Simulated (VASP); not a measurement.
VASP runs on Li2O (space group Fm-3m) share one base input (LDA (Ceperley-Alder, Perdew-Zunger), plane waves, VASP's LDA PAW potentials (set 64)) and change the settings named in each case.

**POSCAR**
```
Li2O
1
    0.0000000000     2.3512870000     2.3512870000
    2.3512870000     0.0000000000     2.3512870000
    2.3512870000     2.3512870000     0.0000000000
Li O
2 1
Direct
  0.7500000000   0.7500000000   0.7500000000
  0.2500000000   0.2500000000   0.2500000000
  0.0000000000   0.0000000000   0.0000000000
```

**KPOINTS**
```
Automatic
0
gamma
8 8 8
0 0 0
```

**INCAR**
```
# general
SYSTEM=Li2O
PREC  =Accurate
ENCUT =400
LREAL =.FALSE.
LASPH =.TRUE.

# electronic loop
EDIFF =1E-6
NELM  =100
ALGO  =Normal

# smearing
ISMEAR=0
SIGMA =0.01

# ions
ISIF  =2

# output
LWAVE =.FALSE.
LCHARG=.FALSE.
```

POTCAR, in this order: Li_sv O (LDA.64 set). Program: vasp_std.

```json
[
 {"change": "base run", "E(σ→0) (eV/atom)": "-5.2366", "pressure (GPa)": "-17.52", "gap on the mesh (eV)": "4.66"},
 {"change": "EDIFF = 1E-01", "E(σ→0) (eV/atom)": "-5.2476", "pressure (GPa)": "___", "gap on the mesh (eV)": "___"},
 {"change": "EDIFF = 1E-02", "E(σ→0) (eV/atom)": "-5.2365", "pressure (GPa)": "-17.43", "gap on the mesh (eV)": "4.65"},
 {"change": "EDIFF = 1E-03", "E(σ→0) (eV/atom)": "-5.2366", "pressure (GPa)": "-17.38", "gap on the mesh (eV)": "4.65"},
 {"change": "EDIFF = 1E-04", "E(σ→0) (eV/atom)": "-5.2366", "pressure (GPa)": "-17.55", "gap on the mesh (eV)": "4.66"},
 {"change": "EDIFF = 1E-05", "E(σ→0) (eV/atom)": "-5.2366", "pressure (GPa)": "-17.53", "gap on the mesh (eV)": "4.66"},
 {"change": "EDIFF = 1E-06", "E(σ→0) (eV/atom)": "-5.2366", "pressure (GPa)": "-17.52", "gap on the mesh (eV)": "4.66"},
 {"change": "EDIFF = 1E-08", "E(σ→0) (eV/atom)": "-5.2366", "pressure (GPa)": "-17.50", "gap on the mesh (eV)": "4.66"},
 {"change": "EDIFF = 1E-10", "E(σ→0) (eV/atom)": "-5.2366", "pressure (GPa)": "-17.50", "gap on the mesh (eV)": "4.66"},
 {"change": "EDIFF = 1E-12 (not converged)", "E(σ→0) (eV/atom)": "-5.2366", "pressure (GPa)": "-17.50", "gap on the mesh (eV)": "4.66"}
]
```

What belongs in the gaps?

- EDIFF = 1E-01, pressure (GPa): -22.06
- EDIFF = 1E-01, gap on the mesh (eV): 4.78

Energies of different potentials or functionals have different zeros.  At 400 eV the pressure can carry a Pulay error.

Left out are runs that ran out of time, are held back, or changed the cell or the kind of run, fixed moments of cells without a moment, rows past the twelfth, gaps on odd meshes, pressures of charged cells and columns that move by less than the noise.

The structure comes from a computed database's Li2O entry; how it stands against other phases isn't given here. The cell was not relaxed at this level, its lattice was scaled by up to 2.5 %.
